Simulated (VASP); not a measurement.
Given:

```
CELL_PARAMETERS angstrom
      6.30427     0.00000     0.00000
      0.00000     3.84860     0.00000
      0.00000     0.00000    25.11127
ATOMIC_POSITIONS crystal
  Zn 0.00000 0.00000 0.65485
  Zn 0.50000 0.50000 0.61061
  Zn 0.00000 0.50000 0.52212
  Zn 0.50000 0.00000 0.47788
  Zn 0.00000 0.00000 0.38939
  Zn 0.50000 0.50000 0.34515
  S  0.37500 0.00000 0.65485
  S  0.87500 0.50000 0.61061
  S  0.37500 0.50000 0.52212
  S  0.87500 0.00000 0.47788
  S  0.37500 0.00000 0.38939
  S  0.87500 0.50000 0.34515
```

The numbers are results of PBE GGA, VASP's PBE PAW potentials (set 64) (plane waves; VASP 6.6.1), not measurements. Settings: PREC = Normal, EDIFF = 1E-5, 400 eV cut-off, 3×5×1 Γ-centred mesh, Gaussian smearing of 0.050 eV, potentials Zn S.

Q: The ions are relaxed. Give the cell that the relaxation ends in.

A: 
```
CELL_PARAMETERS angstrom
      6.30427     0.00000     0.00000
      0.00000     3.84860     0.00000
      0.00000     0.00000    25.11127
ATOMIC_POSITIONS crystal
  Zn 0.04320 0.00000 0.63449
  Zn 0.48101 0.50000 0.61515
  Zn 0.98995 0.50000 0.51965
  Zn 0.48995 0.00000 0.48035
  Zn 0.98101 0.00000 0.38485
  Zn 0.54320 0.50000 0.36551
  S  0.38021 0.00000 0.66066
  S  0.86531 0.50000 0.61002
  S  0.36532 0.50000 0.52366
  S  0.86532 0.00000 0.47634
  S  0.36531 0.00000 0.38998
  S  0.88021 0.50000 0.33934
```

Q: How much energy does the relaxation gain?

A: The energy (σ→0) changes by -89.7 meV/atom, in 18 ionic steps.

```tsv
step	E(σ→0) (eV)	max force (eV/Å)	pressure (GPa)	volume (Å³)
1	-38.8484	1.653	-0.67	609.27
2	-39.2223	1.267	-0.55	609.27
3	-39.5333	0.795	-0.17	609.27
4	-39.5368	0.928	-0.12	609.27
5	-39.7060	0.405	-0.23	609.27
6	-39.7312	0.500	-0.27	609.27
7	-39.8148	0.362	-0.30	609.27
8	-39.8537	0.297	-0.31	609.27
9	-39.8544	0.291	-0.31	609.27
10	-39.8800	0.221	-0.33	609.27
11	-39.8849	0.227	-0.29	609.27
12	-39.9050	0.124	-0.25	609.27
13	-39.9114	0.178	-0.18	609.27
14	-39.9207	0.135	-0.18	609.27
15	-39.9211	0.096	-0.19	609.27
16	-39.9239	0.037	-0.13	609.27
17	-39.9239	0.037	-0.13	609.27
18	-39.9248	0.024	-0.13	609.27
```

The cell is a thin slab with vacuum, built from ZnS (wurtzite, the high-temperature form): (100) face.
